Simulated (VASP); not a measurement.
All values below come from PBE GGA, VASP's PBE PAW potentials (set 64) (plane waves; VASP).

A VASP calculation is set up with these files.

POSCAR:
```
K
1
   -2.7128740000     2.6689830000     2.5609260000
    2.7128740000    -2.6689830000     2.5609260000
    2.7128740000     2.6689830000    -2.5609260000
K
1
Direct
  0.0000000000   0.0000000000   0.0000000000
```

**INCAR**
```
! general
SYSTEM  =  K
PREC    =  Accurate
ENCUT   =  400
LREAL   =  .False.
LASPH   =  .True.

! electronic loop
EDIFF   =  1E-8
NELM    =  100
ALGO    =  Normal

! smearing
ISMEAR  =  1
SIGMA   =  0.1

! functional
GGA     =  PE

! ions
ISIF    =  2

! output
LWAVE   =  .False.
LCHARG  =  .False.
```

File KPOINTS:
```
Automatic mesh
0
Gamma
9 9 9
0 0 0
```

POTCAR, in this order: K_sv (PBE.64 set). Program: vasp_std.

Output of the run:

File OSZICAR:
```
       N       E                     dE             d eps       ncg     rms          rms(c)
DAV:   1     0.374759296498E+02    0.37476E+02   -0.32025E+03  2008   0.699E+02
DAV:   2     0.950103640037E-02   -0.37466E+02   -0.37255E+02  2056   0.193E+02
DAV:   3    -0.103035589234E+01   -0.10399E+01   -0.10336E+01  3200   0.290E+01
DAV:   4    -0.104937116503E+01   -0.19015E-01   -0.18999E-01  3048   0.318E+00
DAV:   5    -0.104955990376E+01   -0.18874E-03   -0.18874E-03  3504   0.223E-01    0.198E+00
DAV:   6    -0.104965503767E+01   -0.95134E-04   -0.13438E-03  3240   0.272E-01    0.123E+00
DAV:   7    -0.104998791981E+01   -0.33288E-03   -0.28881E-03  3224   0.386E-01    0.563E-02
DAV:   8    -0.105004755078E+01   -0.59631E-04   -0.13382E-04  2928   0.159E-01    0.162E-02
DAV:   9    -0.105005755796E+01   -0.10007E-04   -0.15167E-05  3248   0.295E-02    0.443E-03
DAV:  10    -0.105005758205E+01   -0.24094E-07   -0.12287E-06  3224   0.910E-03    0.130E-03
DAV:  11    -0.105005755199E+01    0.30067E-07   -0.40577E-08  3200   0.231E-03    0.374E-04
DAV:  12    -0.105005745536E+01    0.96625E-07   -0.76230E-09  2848   0.725E-04    0.108E-04
DAV:  13    -0.105005748271E+01   -0.27349E-07   -0.30726E-10  1976   0.140E-04    0.475E-05
DAV:  14    -0.105005748989E+01   -0.71816E-08   -0.54901E-11  1608   0.644E-05
   1 F= -.10500575E+01 E0= -.10501164E+01  d E =0.176767E-03
```

### OUTCAR
```
------------------------ aborting loop because EDIFF is reached ----------------------------------------
  FORCE on cell =-STRESS in cart. coord.  units (eV):
  Direction    XX          YY          ZZ          XY          YZ          ZX
  --------------------------------------------------------------------------------------
  Total       -0.0290199     -0.0064288     -0.0101956      0.0000000     -0.0000000      0.0000000
  in kB       -0.6268644     -0.1388702     -0.2202369      0.0000000     -0.0000000      0.0000000
  external PRESSURE =      -0.3286572 kB  Pullay stress =       0.0000000 kB
  volume of cell :       74.17
      direct lattice vectors                 reciprocal lattice vectors
    -2.712874000  2.668983000  2.560926000     0.000000000  0.187337274  0.195241877
     2.712874000 -2.668983000  2.560926000     0.184306385  0.000000000  0.195241877
     2.712874000  2.668983000 -2.560926000     0.184306385  0.187337274  0.000000000
 POSITION                                       TOTAL-FORCE (eV/Angst)
 -----------------------------------------------------------------------------------
      0.00000      0.00000      0.00000        -0.000000      0.000000     -0.000000
 -----------------------------------------------------------------------------------
    total drift:                               -0.000000     -0.000000      0.000000
  FREE ENERGIE OF THE ION-ELECTRON SYSTEM (eV)
  ---------------------------------------------------
  free  energy   TOTEN  =        -1.0500574899 eV

  energy  without entropy=       -1.0502342568  energy(sigma->0) =       -1.05011641
```
(Selected blocks of OUTCAR.)

File OUTCAR:
```
 val. band max:       -0.1525595574   @ k =  -0.4444   0.4444   0.0000

 cond. band min:      -0.1047338547   @ k =  -0.2222  -0.3333   0.1111


 Fermi energy:        -0.1088904627

 k-point     1 :       0.0000    0.0000    0.0000
  band No.  band energies     occupation
      1     -32.2760      2.00000
      2     -15.7258      2.00000
      3     -15.7256      2.00000
      4     -15.7255      2.00000
      5      -2.2822      2.00000
      6       3.9879      0.00000
      7       4.2019      0.00000
      8       4.2769      0.00000

 k-point     2 :       0.1111    0.0000   -0.0000
  band No.  band energies     occupation
      1     -32.2755      2.00000
      2     -15.7334      2.00000
      3     -15.7283      2.00000
      4     -15.7258      2.00000
      5      -2.1261      2.00000
      6       3.8619      0.00000
      7       4.0028      0.00000
      8       4.2348      0.00000

 k-point     3 :       0.2222    0.0000    0.0000
  band No.  band energies     occupation
      1     -32.2743      2.00000
      2     -15.7528      2.00000
      3     -15.7352      2.00000
      4     -15.7262      2.00000
      5      -1.6702      2.00000
      6       3.1279      0.00000
      7       3.4697      0.00000
      8       4.5578      0.00000

 k-point     4 :       0.3333    0.0000    0.0000
  band No.  band energies     occupation
      1     -32.2730      2.00000
      2     -15.7747      2.00000
      3     -15.7431      2.00000
      4     -15.7267      2.00000
      5      -0.9517      2.00000
      6       2.0881      0.00000
      7       3.1141      0.00000
      8       4.9893      0.00000

 k-point     5 :       0.4444    0.0000    0.0000
  band No.  band energies     occupation
      1     -32.2721      2.00000
      2     -15.7888      2.00000
      3     -15.7482      2.00000
      4     -15.7270      2.00000
      5      -0.0385      0.07721
      6       1.0304     -0.00000
      7       2.9182      0.00000
...
```

The crystal is bcc K with its cell strained to body-centred orthorhombic (Immm). The cell was not relaxed at this level, and its one atom sits on a lattice point, so the force on it is zero by symmetry. The run is one of a series of settings (EDIFF = 1E-8 against the base run), some of them coarse on purpose.
